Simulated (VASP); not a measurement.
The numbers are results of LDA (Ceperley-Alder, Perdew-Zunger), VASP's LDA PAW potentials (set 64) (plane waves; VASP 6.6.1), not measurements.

The input files of a VASP run:

**POSCAR**
```
Mg2Ge
1
    0.0000000000     3.1341785091     3.1341785091
    3.1341785091     0.0000000000     3.1341785091
    3.1341785091     3.1341785091     0.0000000000
Mg Ge
2 1
Direct
  0.2500000000   0.2500000000   0.2500000000
  0.7500000000   0.7500000000   0.7500000000
  0.0000000000   0.0000000000   0.0000000000
```

INCAR:
```
SYSTEM  =  Mg2Ge
PREC  =  Accurate; ENCUT  =  400; LREAL  =  .FALSE.
LASPH  =  .TRUE.; NBANDS  =  39
EDIFF  =  1E-7; NELM  =  100; ALGO  =  Normal
LMAXMIX  =  4
ISMEAR  =  0; SIGMA  =  0.01
LWAVE  =  .FALSE.; LCHARG  =  .FALSE.; NEDOS  =  1001
LOPTICS  =  .TRUE.; CSHIFT  =  0.1
```

KPOINTS:
```
Automatic mesh
0
Gamma
14 14 14
0 0 0
```

POTCAR, in this order: Mg Ge_d (LDA.64 set). Program: vasp_std.

Output

### OSZICAR
```
       N       E                     dE             d eps       ncg     rms          rms(c)
DAV:   1     0.136951518156E+03    0.13695E+03   -0.50937E+03 11384   0.674E+02
DAV:   2     0.898796753354E+01   -0.12796E+03   -0.11642E+03  8750   0.338E+02
DAV:   3    -0.987675326546E+01   -0.18865E+02   -0.18666E+02  9460   0.462E+01
DAV:   4    -0.104641058735E+02   -0.58735E+00   -0.58705E+00  9615   0.857E+00
DAV:   5    -0.104705497310E+02   -0.64439E-02   -0.64437E-02  9210   0.999E-01    0.346E+00
DAV:   6    -0.999989868639E+01    0.47065E+00   -0.17989E-01 12572   0.149E+00    0.181E+00
DAV:   7    -0.989809628199E+01    0.10180E+00   -0.90272E-02  9270   0.122E+00    0.506E-01
DAV:   8    -0.989540801841E+01    0.26883E-02   -0.99815E-03 11982   0.626E-01    0.155E-01
DAV:   9    -0.989513290867E+01    0.27511E-03   -0.34314E-04 10817   0.120E-01    0.415E-02
DAV:  10    -0.989511456395E+01    0.18345E-04   -0.25106E-05 11802   0.453E-02    0.145E-02
DAV:  11    -0.989511550962E+01   -0.94568E-06   -0.16198E-06  9189   0.483E-03    0.239E-03
DAV:  12    -0.989511542879E+01    0.80838E-07   -0.76708E-08  8716   0.125E-03
   1 F= -.98951154E+01 E0= -.98951154E+01  d E =-.104397E-12
 imaginary and real dielectric function
```

### OUTCAR
```
------------------------ aborting loop because EDIFF is reached ----------------------------------------
  FORCE on cell =-STRESS in cart. coord.  units (eV):
  Direction    XX          YY          ZZ          XY          YZ          ZX
  --------------------------------------------------------------------------------------
  Total        0.0021820      0.0021820      0.0021820      0.0000000     -0.0000000      0.0000000
  in kB        0.0567748      0.0567748      0.0567748      0.0000000     -0.0000000      0.0000000
  external PRESSURE =       0.0567748 kB  Pullay stress =       0.0000000 kB
  volume of cell :       61.57
      direct lattice vectors                 reciprocal lattice vectors
     0.000000000  3.134178509  3.134178509    -0.159531437  0.159531437  0.159531437
     3.134178509  0.000000000  3.134178509     0.159531437 -0.159531437  0.159531437
     3.134178509  3.134178509  0.000000000     0.159531437  0.159531437 -0.159531437
  FREE ENERGIE OF THE ION-ELECTRON SYSTEM (eV)
  ---------------------------------------------------
  free  energy   TOTEN  =        -9.8951154288 eV

  energy  without entropy=       -9.8951154288  energy(sigma->0) =       -9.89511543

 plasma frequency squared (from intraband transitions) (eV^2)
  --------------------------------------------------------------------------------------
       0.000       0.000       0.000
       0.000       0.000       0.000
       0.000       0.000       0.000

 plasma frequency squared (from interband transitions, int dw w eps(2)(w)) (eV^2)
  --------------------------------------------------------------------------------------
     196.113       0.000      -0.000      -0.000       0.000       0.000
      -0.000       0.000     196.113       0.000       0.000      -0.000
       0.000      -0.000       0.000       0.000     196.113       0.000
```
(Selected blocks of OUTCAR.)

### OUTCAR
```
 val. band max:        3.6627208673   @ k =   0.0000   0.0000   0.0000

 cond. band min:       3.7559525966   @ k =   0.5000   0.5000   0.0000


 Fermi energy:         3.7050230856

 k-point     1 :       0.0000    0.0000    0.0000
  band No.  band energies     occupation
      1     -20.1246      2.00000
      2     -20.1246      2.00000
      3     -20.1246      2.00000
      4     -20.1035      2.00000
      5     -20.1035      2.00000
      6      -6.3460      2.00000
      7       3.6627      2.00000
      8       3.6627      2.00000
      9       3.6627      2.00000
     10       4.8972      0.00000
     11       6.5830      0.00000
     12       6.5830      0.00000
     13       6.5830      0.00000
     14       9.9141      0.00000
     15       9.9141      0.00000
     16      10.1226      0.00000
     17      10.9143      0.00000
     18      10.9143      0.00000
     19      10.9143      0.00000
     20      14.8874      0.00000
     21      22.2603      0.00000
     22      22.2603      0.00000
     23      22.2603      0.00000
     24      23.3593      0.00000
     25      23.3593      0.00000
     26      23.3593      0.00000
     27      24.5681      0.00000
     28      24.5681      0.00000
     29      25.2064      0.00000
     30      25.2064      0.00000
     31      25.2064      0.00000
     32      29.6370      0.00000
     33      29.6370      0.00000
     34      32.1399      0.00000
     35      32.1399      0.00000
     36      32.1399      0.00000
     37      34.6268      0.00000
     38      34.6268      0.00000
     39      34.6280      0.00000

 k-point     2 :       0.0714    0.0000    0.0000
  band No.  band energies     occupation
      1     -20.1245      2.00000
      2     -20.1245      2.00000
      3     -20.1245      2.00000
      4     -20.1033      2.00000
      5     -20.1033      2.00000
      6      -6.3010      2.00000
      7       3.0454      2.00000
      8       3.6045      2.00000
      9       3.6045      2.00000
...
```

The compound is Mg2Ge in the antifluorite structure. It was relaxed first, which changed the volume by -6 %.
